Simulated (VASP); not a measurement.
# Rb2NaFeF6 (Fm-3m) in VASP: a series of runs

The runs below take Rb2NaFeF6 through single point, with r2SCAN.

All numbers are computed with VASP 6.6.1; they aren't measurements. Logs are shortened: lines on timing, memory, paths and dates and some standing lists are left out, and cuts for length are marked.

## (1) The cell of the first run

It takes space group Fm-3m (No. 225, cubic). The conventional cell has a = 8.533 Å, b = 8.533 Å, c = 8.533 Å, α = 90.00°, β = 90.00°, γ = 90.00°. Na (site symmetry m-3m) has 6 F at 2.27 Å within 3.0 Å. Within 2.6 Å of Fe (site symmetry m-3m) lie 6 F at 2.00 Å. Rb (site symmetry -43m) has 12 F at 3.02 Å and 4 Na at 3.70 Å and 4 Fe at 3.70 Å within 4.0 Å. F (site symmetry 4mm) has 1 Fe at 2.00 Å and 1 Na at 2.27 Å within 2.6 Å.

## (2) Single point, r2SCAN

Input file POSCAR:

```
Rb2NaFeF6
1.0
    0.0000000000      4.2666668900      4.2666668900
    4.2666668900      0.0000000000      4.2666668900
    4.2666668900      4.2666668900      0.0000000000
Na Fe Rb F
1 1 2 6
Direct
    0.5000000000      0.5000000000      0.5000000000
    0.0000000000      0.0000000000      0.0000000000
    0.2500000000      0.2500000000      0.2500000000
    0.7500000000      0.7500000000      0.7500000000
    0.7660000000      0.2340000000      0.2340000000
    0.2340000000      0.7660000000      0.2340000000
    0.2340000000      0.7660000000      0.7660000000
    0.7660000000      0.2340000000      0.7660000000
    0.2340000000      0.2340000000      0.7660000000
    0.7660000000      0.7660000000      0.2340000000
```

Input file INCAR.step1:

```
ALGO = Normal ; EDIFF = 1E-4
ENCUT = 520 ; GGA = PE
ISMEAR = 0 ; LASPH = True
LCHARG = False ; LREAL = False
LWAVE = True ; NBANDS = 48
NELM = 100 ; PREC = Accurate
SIGMA = 0.0181
```

Input file INCAR.step2:

```
ALGO = Normal ; EDIFF = 1E-6
ENCUT = 520 ; ISIF = 2
ISMEAR = 0 ; ISTART = 1
LASPH = True ; LCHARG = False
LMIXTAU = True ; LREAL = False
LWAVE = False ; METAGGA = R2SCAN
NBANDS = 48 ; NELM = 100
PREC = Accurate ; SIGMA = 0.0181
```

Input file KPOINTS:

```
k-points
0
Gamma
  4 4 4
```

Potentials or basis: VASP PAW PBE potentials, release 64 (Na_pv, Fe, Rb_sv, F).

The run is started by

```console
$ cat potpaw_PBE.64/Na_pv/POTCAR potpaw_PBE.64/Fe/POTCAR potpaw_PBE.64/Rb_sv/POTCAR potpaw_PBE.64/F/POTCAR > POTCAR
$ cp INCAR.step1 INCAR
$ mpirun -np 1 vasp_std > vasp.out
$ cp INCAR.step2 INCAR
$ mpirun -np 1 vasp_std > vasp.out
```

OUTCAR:

```text
EDIFF = 1E-6
   ENCUT = 520
   ISIF = 2
   ISMEAR = 0
   ISTART = 1
   LASPH = True
   LREAL = False
   METAGGA = R2SCAN
   NELM = 100
   PREC = Accurate

 ion  position               nearest neighbor table
   1  0.500  0.500  0.500-   5 2.27   6 2.27   7 2.27   8 2.27   9 2.27  10 2.27   3 3.70   3 3.70
                             3 3.70   4 3.70   3 3.70   4 3.70   4 3.70   4 3.70
   2  0.000  0.000  0.000-   5 2.00   6 2.00   7 2.00   8 2.00   9 2.00  10 2.00   4 3.70   4 3.70
                             3 3.70   4 3.70   4 3.70   3 3.70   3 3.70   3 3.70
   3  0.250  0.250  0.250-   5 3.02   8 3.02  10 3.02   6 3.02   7 3.02  10 3.02   7 3.02   8 3.02
                             9 3.02   5 3.02   6 3.02   9 3.02   1 3.70   2 3.70   2 3.70   2 3.70
   4  0.750  0.750  0.750-   7 3.02   8 3.02  10 3.02   5 3.02   6 3.02  10 3.02   5 3.02   8 3.02
                             9 3.02   6 3.02   7 3.02   9 3.02   2 3.70   1 3.70   1 3.70   2 3.70
   5  0.766  0.234  0.234-   2 2.00   1 2.27   4 3.02   4 3.02   3 3.02   3 3.02
   6  0.234  0.766  0.234-   2 2.00   1 2.27   4 3.02   4 3.02   3 3.02   3 3.02
   7  0.234  0.766  0.766-   2 2.00   1 2.27   4 3.02   4 3.02   3 3.02   3 3.02
   8  0.766  0.234  0.766-   2 2.00   1 2.27   4 3.02   4 3.02   3 3.02   3 3.02
   9  0.234  0.234  0.766-   2 2.00   1 2.27   4 3.02   4 3.02   3 3.02   3 3.02
  10  0.766  0.766  0.234-   2 2.00   1 2.27   4 3.02   4 3.02   3 3.02   3 3.02

  LATTYP: Found a face centered cubic cell.
 ALAT       =     8.5333337800

  Lattice vectors:

 A1 = (   0.0000000000,   4.2666668900,   4.2666668900)
 A2 = (   4.2666668900,   0.0000000000,   4.2666668900)
 A3 = (   4.2666668900,   4.2666668900,   0.0000000000)

Analysis of symmetry for initial positions (statically):
=====================================================================
 Subroutine PRICEL returns:
 Original cell was already a primitive cell.

 Routine SETGRP: Setting up the symmetry group for a
 face centered cubic supercell.

 Subroutine GETGRP returns: Found 48 space group operations
 (whereof 48 operations were pure point group operations)
 out of a pool of 48 trial point group operations.

The static configuration has the point symmetry O_h .

Analysis of symmetry for dynamics (positions and initial velocities):
=====================================================================
 Subroutine PRICEL returns:
 Original cell was already a primitive cell.

 Routine SETGRP: Setting up the symmetry group for a
 face centered cubic supercell.

 Subroutine GETGRP returns: Found 48 space group operations
 (whereof 48 operations were pure point group operations)
 out of a pool of 48 trial point group operations.

The dynamic configuration has the point symmetry O_h .

 Subroutine INISYM returns: Found 48 space group operations
 (whereof 48 operations are pure point group operations),
 and found     1 'primitive' translations

----------------------------------------------------------------------------------------

                                     Primitive cell

  volume of cell :     155.3446

  direct lattice vectors                    reciprocal lattice vectors
     0.000000000  4.266666890  4.266666890    -0.117187494  0.117187494  0.117187494
     4.266666890  0.000000000  4.266666890     0.117187494 -0.117187494  0.117187494
     4.266666890  4.266666890  0.000000000     0.117187494  0.117187494 -0.117187494

  length of vectors
     6.033978182  6.033978182  6.033978182     0.202974693  0.202974693  0.202974693

  position of ions in fractional coordinates (direct lattice)
     0.500000000  0.500000000  0.500000000
     0.000000000  0.000000000  0.000000000
     0.250000000  0.250000000  0.250000000
     0.750000000  0.750000000  0.750000000
     0.766000000  0.234000000  0.234000000
     0.234000000  0.766000000  0.234000000
     0.234000000  0.766000000  0.766000000
     0.766000000  0.234000000  0.766000000
     0.234000000  0.234000000  0.766000000
     0.766000000  0.766000000  0.234000000

  ion indices of the primitive-cell ions
   primitive index   ion index
                 1           1
                 2           2
                 3           3
                 4           4
                 5           5
                 6           6
                 7           7
                 8           8
                 9           9
                10          10

----------------------------------------------------------------------------------------

 KPOINTS: k-points

Automatic generation of k-mesh.
 Grid dimensions read from file:
 generate k-points for:    4    4    4

 Generating k-lattice:

  Cartesian coordinates                     Fractional coordinates (reciprocal lattice)
    -0.029296873  0.029296873  0.029296873     0.250000000  0.000000000  0.000000000
     0.029296873 -0.029296873  0.029296873     0.000000000  0.250000000  0.000000000
     0.029296873  0.029296873 -0.029296873     0.000000000  0.000000000  0.250000000

  Length of vectors
     0.050743673  0.050743673  0.050743673

  Shift w.r.t. Gamma in fractional coordinates (k-lattice)
     0.000000000  0.000000000  0.000000000

 Subroutine IBZKPT returns following result:
 ===========================================

 Found      8 irreducible k-points:

 Following reciprocal coordinates:
            Coordinates               Weight
  0.000000  0.000000  0.000000      1.000000
  0.250000  0.000000  0.000000      8.000000
  0.500000  0.000000  0.000000      4.000000
  0.250000  0.250000  0.000000      6.000000
  0.500000  0.250000  0.000000     24.000000
 -0.250000  0.250000  0.000000     12.000000
  0.500000  0.500000  0.000000      3.000000
 -0.250000  0.500000  0.250000      6.000000
   k-points           NKPTS =      8   k-points in BZ     NKDIM =      8   number of bands    NBANDS=     48
   number of dos      NEDOS =    301   number of ions     NIONS =     10
   total plane-waves  NPLWV = 110592
   dimension x,y,z NGX =    48 NGY =   48 NGZ =   48
   dimension x,y,z NGXF=    96 NGYF=   96 NGZF=   96
   ions per type =               1   1   2   6
   NGX,Y,Z   is equivalent  to a cutoff of  13.22, 13.22, 13.22 a.u.
   NGXF,Y,Z  is equivalent  to a cutoff of  26.45, 26.45, 26.45 a.u.
 SYSTEM =  unknown system
   PREC   = accura    normal or accurate (medium, high low for compatibility)
   ISTART =      1    job   : 0-new  1-cont  2-samecut
   ICHARG =      0    charge: 1-file 2-atom 10-const
   ISPIN  =      1    spin polarized calculation?
   LNONCOLLINEAR =      F non collinear calculations
   LSORBIT =      F    spin-orbit coupling
   LASPH  =      T    aspherical Exc in radial PAW
   ENCUT  =  520.0 eV  38.22 Ry    6.18 a.u.  11.22 11.22 11.22*2*pi/ulx,y,z
   NELM   =    100;   NELMIN=  2; NELMDL=  0     # of ELM steps
   EDIFF  = 0.1E-05   stopping-criterion for ELM
   LREAL  =      F    real-space projection
   EDIFFG = 0.1E-04   stopping-criterion for IOM
   NSW    =      0    number of steps for IOM
   IBRION =     -1    ionic relax: 0-MD 1-quasi-New 2-CG
   NFREE  =      0    steps in history (QN), initial steepest desc. (CG)
   ISIF   =      2    stress and relaxation
   ISYM   =      2    0-nonsym 1-usesym 2-fastsym
   POTIM  = 0.5000    time-step for ionic-motion
   TEBEG  =    0.0;   TEEND  =   0.0 temperature during run
   PSTRESS=    0.0 pullay stress
   NELECT =      75.0000    total number of electrons
   NUPDOWN=      -1.0000    fix difference up-down
   EMIN   =  10.00;   EMAX   =-10.00  energy-range for DOS
   EFERMI =   0.00;   METHOD = LEGACY
   ISMEAR =     0;   SIGMA  =   0.02  broadening in eV -4-tet -1-fermi 0-gaus
   EFERMI_NEDOS =   21; number of points for ismear=-14 and -15
   IALGO  =     38    algorithm
   IMIX   =      4    mixing-type and parameters
     AMIX     =   0.40;   BMIX     =  1.00
     AMIX_MAG =   1.60;   BMIX_MAG =  1.00
  volume/ion in A,a.u.               =      15.53       104.83
  Fermi-wavevector in a.u.,A,eV,Ry     =   1.284290  2.426957 22.441469  1.649401
  Thomas-Fermi vector in A             =   2.416493
   LORBIT       =      0    0 simple, 1 ext, 2 COOP (PROOUT), +10 PAW based schemes
   METAGGA = R2SCAN    functional components
   LHFCALC =     F    Hartree Fock is set to
   AEXX    =    0.0000 exact exchange contribution
   IVDW    =     0    specifies the selected vdW correction
   LEPSILON=     F    determine dielectric tensor
   LRPA    =     F    only Hartree local field effects (RPA)
 non-spin polarized calculation
 Gauss-broadening in eV      SIGMA  =   0.02
  energy-cutoff  :      520.00
  volume of cell :      155.34
 maximum number of plane-waves:      4279
 NGX is ok and might be reduce to    48
   NGX = 23   NGY = 23   NGZ = 23

 number of electron      75.0000015 magnetization

 Free energy of the ion-electron system (eV)
  ---------------------------------------------------
  ext. energy  EPLUGINS =         0.00000000
  ---------------------------------------------------
  free energy    TOTEN  =       -90.94410380 eV

  energy without entropy =      -90.93525880  energy(sigma->0) =      -90.93968130

 E-fermi :  -1.1142     XC(G=0):  -9.6774

 val. band max:       -1.1231042974   @ k =   0.5000   0.2500   0.0000
 cond. band min:      -1.1131823741   @ k =   0.5000   0.2500   0.0000
 fundamental gap:      0.0099219233
 Fermi energy:        -1.1141639784

 k-point     1 :       0.0000    0.0000    0.0000
  band No.  band energies     occupation
      1     -25.9852      2.00000
      2     -25.8827      2.00000
      3     -23.9626      2.00000
      4     -23.7947      2.00000
      5     -23.7947      2.00000
      6     -23.7947      2.00000
[... 40 lines left out ...]
     47      10.2732      0.00000
     48      10.2732      0.00000
[... 355 lines left out ...]
     47       9.9291      0.00000
     48      10.3358      0.00000

------------------------ aborting loop because EDIFF is reached ----------------------------------------

  FORCE on cell =-STRESS in cart. coord.  units (eV):
  Direction    XX          YY          ZZ          XY          YZ          ZX
  --------------------------------------------------------------------------------------
  -------------------------------------------------------------------------------------
  Total       -7.4799281     -7.4799281     -7.4799281     -0.0000000     -0.0000000     -0.0000000
  in kB      -77.1457129    -77.1457129    -77.1457129     -0.0000000     -0.0000000     -0.0000000
  external PRESSURE =     -77.1457129 kB  Pullay stress =       0.0000000 kB

 VOLUME and BASIS-vectors are now :
 -----------------------------------------------------------------------------
  energy-cutoff  :      520.00
  volume of cell :      155.34
      direct lattice vectors                 reciprocal lattice vectors
     0.000000000  4.266666890  4.266666890    -0.117187494  0.117187494  0.117187494
     4.266666890  0.000000000  4.266666890     0.117187494 -0.117187494  0.117187494
     4.266666890  4.266666890  0.000000000     0.117187494  0.117187494 -0.117187494

 POSITION                                       TOTAL-FORCE (eV/Angst)
 -----------------------------------------------------------------------------------
      4.26667      4.26667      4.26667        -0.000000     -0.000000     -0.000000
      0.00000      0.00000      0.00000        -0.000000     -0.000000     -0.000000
      2.13333      2.13333      2.13333        -0.000000      0.000000      0.000000
      6.40000      6.40000      6.40000        -0.000000     -0.000000     -0.000000
      1.99680      4.26667      4.26667        -1.558598     -0.000000      0.000000
      4.26667      1.99680      4.26667        -0.000000     -1.558598      0.000000
      6.53653      4.26667      4.26667         1.558598     -0.000000      0.000000
      4.26667      6.53653      4.26667        -0.000000      1.558598      0.000000
      4.26667      4.26667      1.99680        -0.000000     -0.000000     -1.558598
      4.26667      4.26667      6.53653        -0.000000     -0.000000      1.558598
 -----------------------------------------------------------------------------------
    total drift:                               -0.000000     -0.000000      0.000000

  FREE ENERGIE OF THE ION-ELECTRON SYSTEM (eV)
  ---------------------------------------------------
  free  energy   TOTEN  =       -90.9441037987 eV

  energy  without entropy=      -90.9352587962  energy(sigma->0) =      -90.93968130
```

Wall time 3 min (1 thread of Intel Xeon Platinum 8488C (Sapphire Rapids), shared host); peak memory 0.39 GiB.

Results:

```
Free energy            : -90.9441 eV
Pressure               : -7.7 GPa
Largest force          : 1.559 eV/Å
Band gap on the k mesh : zero (an odd number of electrons rules out a gap without spin polarisation)
```

Forces on the atoms (eV/Å):
```
Na   0.000  0.000  0.000
Fe   0.000  0.000  0.000
Rb   0.000  0.000  0.000
Rb   0.000  0.000  0.000
F   -1.559  0.000  0.000
F    0.000 -1.559  0.000
F    1.559  0.000  0.000
F    0.000  1.559  0.000
F    0.000  0.000 -1.559
F    0.000  0.000  1.559
```

Levels at points of the mesh, in eV from the Fermi level:
```tsv
k point	band 34	band 35	band 36	band 37	band 38	band 39	band 40	band 41	band 42	band 43
(0.00, 0.00, 0.00)	-2.04	-2.04	-0.07	-0.06	-0.06	2.23	2.23	5.97	8.51	8.51
(0.50, 0.00, 0.00)	-2.24	-2.19	-0.06	-0.02	-0.02	2.18	2.18	8.10	8.25	9.86
(0.50, 0.50, 0.00)	-2.42	-2.05	-0.11	0.02	0.02	1.99	2.23	8.35	9.12	9.28
```

Caveat: the cell stands under tension; the PAW data sets were made with another functional, which shifts forces and pressure a little; an odd number of electrons without spin polarisation forces a metal; a magnetic or distorted state may lie lower; the run has no spin polarisation; semilocal functionals often make such compounds metallic where correlation or magnetic order opens a gap, which also shifts bond lengths.

(Part 1 of 2 ends here.)
